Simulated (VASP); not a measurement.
Calculation: LDA (Ceperley-Alder, Perdew-Zunger), VASP's LDA PAW potentials (set 64) (plane waves; VASP).

VASP ran on this input.

### KPOINTS
```
Automatic mesh
0
Gamma
5 5 7
0 0 0
```

### INCAR
```
SYSTEM = MnF2
PREC = Accurate
ENCUT = 620
EDIFF = 1E-6
NELM = 100
ALGO = Normal
LREAL = .FALSE.
LASPH = .TRUE.
ISMEAR = 0
SIGMA = 0.05
LMAXMIX = 4
ISPIN = 2
MAGMOM = 4.4 -4.4 -0.0 0.0 0.0 -0.0
LORBIT = 10
LWAVE = .FALSE.
LCHARG = .FALSE.
IBRION = 2
ISIF = 3
NSW = 40
EDIFFG = -0.02
PSTRESS = 200
```

### POSCAR
```
MnF2
1.0
  4.5135733758   0.0000000000   0.0000000000
  0.0000000000   4.5135733758   0.0000000000
  0.0000000000   0.0000000000   3.1275742623
Mn F
2 4
direct
  0.0000000000   0.0000000000   0.0000000000
  0.5000000000   0.5000000000   0.5000000000
  0.3017216511   0.3017216511   1.0000000000
  0.8017216511   0.1982783489   0.5000000000
  0.1982783489   0.8017216511   0.5000000000
  0.6982783489   0.6982783489   0.0000000000
```

POTCAR, in this order: Mn_pv F (LDA.64 set). Program: vasp_std.

What VASP printed:

### OSZICAR
```
       N       E                     dE             d eps       ncg     rms          rms(c)
DAV:   1     0.791159643214E+03    0.79116E+03   -0.34915E+04  3096   0.227E+03
DAV:   2     0.349858863552E+02   -0.75617E+03   -0.72852E+03  3376   0.624E+02
DAV:   3    -0.422559991452E+02   -0.77242E+02   -0.76594E+02  3344   0.206E+02
DAV:   4    -0.443569883629E+02   -0.21010E+01   -0.20963E+01  3672   0.331E+01
DAV:   5    -0.443926413724E+02   -0.35653E-01   -0.35643E-01  3248   0.464E+00    0.297E+01
DAV:   6    -0.413704300703E+02    0.30222E+01   -0.19811E+01  3896   0.361E+01    0.204E+01
DAV:   7    -0.413727165817E+02   -0.22865E-02   -0.15090E+00  3224   0.118E+01    0.128E+01
DAV:   8    -0.412314305288E+02    0.14129E+00   -0.31086E-01  3312   0.538E+00    0.394E+00
DAV:   9    -0.413972267359E+02   -0.16580E+00   -0.83572E-02  3672   0.320E+00    0.817E-01
DAV:  10    -0.413986080051E+02   -0.13813E-02   -0.10547E-02  3200   0.727E-01    0.143E-01
DAV:  11    -0.413986708640E+02   -0.62859E-04   -0.20208E-04  3792   0.130E-01    0.833E-02
DAV:  12    -0.413986769332E+02   -0.60692E-05   -0.10043E-04  3296   0.687E-02    0.254E-02
DAV:  13    -0.413986754229E+02    0.15103E-05   -0.15424E-05  3408   0.362E-02    0.216E-02
DAV:  14    -0.413986749619E+02    0.46105E-06   -0.29474E-06  2336   0.103E-02
   1 F= -.33444996E+02 E0= -.33444996E+02  d E =-.334450E+02  mag=     0.0000
       N       E                     dE             d eps       ncg     rms          rms(c)
DAV:   1    -0.413830284814E+02    0.15647E-01   -0.95969E-02  3488   0.300E+00    0.572E-01
DAV:   2    -0.413790749696E+02    0.39535E-02   -0.13430E-02  3408   0.946E-01    0.380E-01
DAV:   3    -0.413790081554E+02    0.66814E-04   -0.10381E-03  3720   0.269E-01    0.141E-01
DAV:   4    -0.413789422452E+02    0.65910E-04   -0.63988E-05  3928   0.617E-02    0.840E-02
DAV:   5    -0.413789154673E+02    0.26778E-04   -0.28697E-05  3400   0.463E-02    0.257E-02
DAV:   6    -0.413789168766E+02   -0.14093E-05   -0.48490E-06  3064   0.177E-02    0.407E-03
DAV:   7    -0.413789169241E+02   -0.47520E-07   -0.30369E-07  1616   0.619E-03
   2 F= -.33445071E+02 E0= -.33445071E+02  d E =-.754469E-04  mag=     0.0000
```

File OUTCAR:
```
------------------------ aborting loop because EDIFF is reached ----------------------------------------
  FORCE on cell =-STRESS in cart. coord.  units (eV):
  Direction    XX          YY          ZZ          XY          YZ          ZX
  --------------------------------------------------------------------------------------
  Total        7.9785660      7.9785660      8.0538351      0.0000000      0.0000000      0.0000000
  in kB      201.1273349    201.1273349    203.0247534      0.0000000      0.0000000      0.0000000
  external PRESSURE =       1.7598078 kB  Pullay stress =     200.0000000 kB
  volume of cell :       63.56
      direct lattice vectors                 reciprocal lattice vectors
     4.508872479  0.000000000  0.000000000     0.221784937 -0.000000000  0.000000000
     0.000000000  4.508872479  0.000000000    -0.000000000  0.221784937  0.000000000
     0.000000000  0.000000000  3.126283941     0.000000000  0.000000000  0.319868578
 POSITION                                       TOTAL-FORCE (eV/Angst)
 -----------------------------------------------------------------------------------
      4.50887      0.00000      0.00000         0.000000      0.000000     -0.000000
      2.25444      2.25444      1.56314         0.000000      0.000000     -0.000000
      1.36050      1.36050      3.12628         0.002281      0.002281     -0.000000
      3.61494      0.89393      1.56314         0.002281     -0.002281     -0.000000
      0.89393      3.61494      1.56314        -0.002281      0.002281     -0.000000
      3.14837      3.14837      0.00000        -0.002281     -0.002281      0.000000
 -----------------------------------------------------------------------------------
    total drift:                                0.000000     -0.000000     -0.000000
  FREE ENERGIE OF THE ION-ELECTRON SYSTEM (eV)
  ---------------------------------------------------
  free  energy   TOTEN  =       -41.3789169241 eV

  energy  without entropy=      -41.3789169241  energy(sigma->0) =      -41.37891692
  enthalpy is  TOTEN    =       -33.4450714372 eV   P V=        7.9338454869

 total charge

# of ion       s       p       d       tot
------------------------------------------
    1        0.218   6.235   5.110  11.563
    2        0.218   6.235   5.110  11.563
    3        1.727   4.385   0.000   6.112
    4        1.727   4.385   0.000   6.112
    5        1.727   4.385   0.000   6.112
    6        1.727   4.385   0.000   6.112
--------------------------------------------------
tot          7.345  30.008  10.219  47.573

 magnetization (x)

# of ion       s       p       d       tot
------------------------------------------
    1        0.014   0.013   4.294   4.321
    2       -0.014  -0.013  -4.294  -4.321
    3       -0.004  -0.028   0.000  -0.032
    4        0.004   0.028   0.000   0.032
    5        0.004   0.028   0.000   0.032
    6       -0.004  -0.028   0.000  -0.032
--------------------------------------------------
tot          0.000   0.000   0.000   0.000

 reached required accuracy - stopping structural energy minimisation
```
(Selected blocks of OUTCAR.)

**CONTCAR**
```
MnF2
   1.00000000000000
     4.5088724787706811    0.0000000000000000    0.0000000000000000
     0.0000000000000000    4.5088724787706811    0.0000000000000000
     0.0000000000000000    0.0000000000000000    3.1262839407197598
  Mn              F
     2     4
Direct
     1.0000000000000000    0.0000000000000000    0.0000000000000000
     0.5000000000000000    0.5000000000000000    0.5000000000000000
     0.3017389277373296    0.3017389277373296    1.0000000000000000
     0.8017389277373296    0.1982610722626704    0.5000000000000000
     0.1982610722626704    0.8017389277373296    0.5000000000000000
     0.6982610722626704    0.6982610722626704    0.0000000000000000
```

### OUTCAR
```
 val. band max:        5.6248969927   @ k =   0.4000   0.2000   0.4286

 cond. band min:       6.7057662695   @ k =   0.0000   0.0000   0.0000


 Fermi energy:         5.9068371949

 spin component 1

 k-point     1 :       0.0000    0.0000    0.0000
  band No.  band energies     occupation
      1     -43.9488      1.00000
      2     -43.8957      1.00000
      3     -43.8391      1.00000
      4     -39.6325      1.00000
      5     -39.6041      1.00000
      6     -39.5537      1.00000
      7     -20.5180      1.00000
      8     -19.6322      1.00000
      9     -19.5306      1.00000
     10     -19.4620      1.00000
     11      -4.5099      1.00000
     12      -3.4080      1.00000
     13      -3.1535      1.00000
     14      -2.5714      1.00000
     15      -2.1031      1.00000
     16      -2.1024      1.00000
     17      -2.0347      1.00000
     18      -1.9736      1.00000
     19      -0.7973      1.00000
     20      -0.3875      1.00000
     21      -0.3748      1.00000
     22      -0.0410      1.00000
     23       3.2597      1.00000
     24       3.6540      1.00000
     25       3.8654      1.00000
     26       5.0346      1.00000
     27       5.2250      1.00000
     28       6.7058      0.00000
     29       7.3850      0.00000
     30       7.5865      0.00000
     31       7.5910      0.00000
     32       8.9620      0.00000

 k-point     2 :       0.2000    0.0000    0.0000
  band No.  band energies     occupation
      1     -43.9488      1.00000
      2     -43.8957      1.00000
      3     -43.8391      1.00000
      4     -39.6326      1.00000
      5     -39.6042      1.00000
      6     -39.5536      1.00000
      7     -20.4346      1.00000
      8     -19.6976      1.00000
      9     -19.5426      1.00000
     10     -19.4820      1.00000
     11      -4.3078      1.00000
     12      -3.3740      1.00000
     13      -3.0020      1.00000
     14      -2.5847      1.00000
...
```

The compound is MnF2 in the rutile structure. This run relaxes it under an external pressure of 20 GPa. Symmetry was kept, so distortions that lower it aren't found. Real MnF2 turns to denser phases well below this pressure, so the squeezed rutile cell is hypothetical.
